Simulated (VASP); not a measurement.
```xyz
2
Lattice="0.0000 2.8450 2.8450 2.8450 0.0000 2.8450 2.8450 2.8450 0.0000" Properties=species:S:1:pos:R:3 pbc="T T T"
Sn     0.0000     0.0000     0.0000
Se     2.8450     2.8450     2.8450
```

Method: PBEsol GGA, VASP's PBE PAW potentials (set 64) (plane waves; VASP). Numerical set-up: 500 eV cut-off, 8×8×8 Γ-centred mesh, Gaussian smearing of 0.050 eV, potentials Sn_d Se.

Energy and stress use the plane-wave basis of the starting cell.

Question: The ions, cell shape and volume at an external pressure of 20.0 GPa are relaxed. What does this cell relax into?

Answer: 
```xyz
2
Lattice="0.0000 2.7639 2.7639 2.7639 0.0000 2.7639 2.7639 2.7639 0.0000" Properties=species:S:1:pos:R:3 pbc="T T T"
Sn     2.7639     2.7639     0.0000
Se     2.7639     2.7639     2.7639
```
Space group Fm-3m (225), at a tolerance of 0.03 Å.

Question: How do energy and volume change from the first to the last step?

Answer: The energy (σ→0) changes by +174.5 meV/atom and the volume by -8.3 %, in 4 ionic steps. The starting cell is already compressed, at a pressure of about 9.9 GPa, so these aren't the changes from zero pressure.

The structure was generated: SnSe was put into the rock salt type (Fm-3m), which need not be its known phase. This run relaxes it under an external pressure of 20 GPa. Symmetry was kept, so distortions that lower it aren't found.
